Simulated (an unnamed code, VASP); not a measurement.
# Two plane-wave programs on In2SeS (an interface model)

```xyz
8
Lattice="3.8925 0.0000 0.0000 -1.9462 3.3710 0.0000 0.0000 0.0000 28.7600" Properties=species:S:1:pos:R:3 pbc="T T T"
Se    1.9462    1.1237    7.6787
Se    1.9462    1.1237   13.1011
In    0.0000    2.2473    9.0137
In    0.0000    2.2473   11.7688
In    0.0000    0.0000   17.0646
In    0.0000    0.0000   19.8336
S     0.0000    2.2473   15.9127
S     0.0000    2.2473   20.9868
```

Alike in both runs: functional PBEsol; dispersion D4; k mesh 12 × 12 × 1; occupations gaussian, width 0.04 eV; no spin polarisation.

The unnamed code relaxed the structure, and its values are those at the end. VASP's run is a single point on that final structure, the one shown.

|  | VASP | unnamed code |
| --- | --- | --- |
| version | VASP 6.6.1 | unnamed code |
| potentials or method | VASP PAW PBE potentials, release 64 (Se, In_d, S) | scalar-relativistic, plane waves, PAW |
| plane-wave cutoff (eV) | 520 | 420 |
| valence electrons in the cell | 76 | 96 |

|  | VASP | unnamed code | unnamed code less VASP |
| --- | --- | --- | --- |
| gap on the k mesh at the Fermi level (eV) | 1.20 | 1.19 | -0.009 |
| least direct gap on the mesh (eV) | 1.27 | 1.26 | -0.009 |
| rms of the force components (eV/Å) | 0.009 | 0.000 | -0.0081 |

The functional is the same, so the differences come from potentials, cutoffs and numerics. The two sets of potentials don't hold the same shells in valence. The unnamed code warned: «structure_snapped_to_symmetry».

Caveats: the PAW data sets were made with another functional, which shifts forces and pressure a little (VASP); spin-orbit coupling is left out, which moves the levels of the heavy elements. As with any semilocal functional, this PBEsol gap is likely too small.

Cost of the runs:

|  | unnamed code | VASP |
| --- | --- | --- |
| wall time | 150 s | not given |
| run on | 2 threads | 1 core |
| processor | Intel Xeon Platinum 8259CL (Skylake/Cascade Lake) | Intel Xeon 6975P-C (Granite Rapids) |
| launch command | `dft run input.yaml --threads 2 --pin off --max-ram 5120MiB --backend cpu --events-out ev --progress --plain --runs-dir out` | `mpirun -np 1 vasp_std > vasp.out` |

Each run was timed once on a shared host, so it is rough. The unnamed code's time covers its whole relaxation, of 7 steps. The unnamed code was a development build. These times show the scale of the cost.
